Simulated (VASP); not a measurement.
Given:

```yaml
crystal:
  lattice:
    - [0.00000, 3.12000, 3.12000]
    - [3.12000, 0.00000, 3.12000]
    - [3.12000, 3.12000, 0.00000]
  atoms:
    - { symbol: Sr, position: [0.00000, 0.00000, 0.00000] }
    - { symbol: Se, position: [0.50000, 0.50000, 0.50000] }
```

Computed with PBE GGA, VASP's PBE PAW potentials (set 64) (plane waves; VASP). Settings: 400 eV cut-off, 7×7×7 Γ-centred mesh, Gaussian smearing of 0.050 eV, potentials Sr_sv Se.

Question: Predict the energy per atom (σ→0), pressure.

Answer: 
| Property | Result |
|---|---|
| energy per atom (σ→0) | -4.631 eV/atom |
| pressure | 12.8 kbar |

Only differences to runs with the same potentials and settings are physical.

The compound is SrSe in the rock salt structure. The cell was not relaxed at this level.
